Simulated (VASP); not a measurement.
```xyz
2
Lattice="1.1679 -2.0229 0.0000 1.1679 2.0229 0.0000 0.0000 0.0000 3.6516" Properties=species:S:1:pos:R:3 pbc="T T T"
Be     1.2879     0.7243     0.9129
Be     1.1679    -0.6743     2.7387
```

These are PBE GGA, VASP's PBE PAW potentials (set 64) (plane waves; VASP) values and carry that method's errors. Numerical set-up: 400 eV cut-off, 13×13×8 Γ-centred mesh, first-order Methfessel-Paxton smearing of 0.10 eV, potentials Be.

Task: The ions are relaxed. Which structure does the run end with?

Result: 
```xyz
2
Lattice="1.1679 -2.0229 0.0000 1.1679 2.0229 0.0000 0.0000 0.0000 3.6516" Properties=species:S:1:pos:R:3 pbc="T T T"
Be     1.2267     0.6987     0.9129
Be     1.2291    -0.6487     2.7387
```
Space group P6_3/mmc (194), at a tolerance of 0.03 Å.

Task: How much energy does the relaxation gain?

Result: The energy (σ→0) changes by -14.2 meV/atom, in 7 ionic steps.

The compound is Be in the hcp structure. In the starting cell atoms are displaced from their ideal sites. This run relaxes the ions in a fixed cell. Symmetry was kept, so distortions that lower it aren't found.
